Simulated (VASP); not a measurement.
Calculation: PBEsol GGA, VASP's PBE PAW potentials (set 64) (plane waves; VASP 6.6.1).

Gaps are without spin-orbit coupling.

```yaml
volume_per_atom: 28.93 Å³/atom
band gap (over mesh and band path): 0.28 eV
smallest direct gap (over mesh and band path): 0.28 eV
```

Q: Which relaxed crystal gives these values?
(A) BaO, Fm-3m (225)
(B) Se, R-3 (148)
(C) MgZn3S4, P-43m (215)
(D) AlGaSb2, R3m (160)

A: D, AlGaSb2, R3m (160)
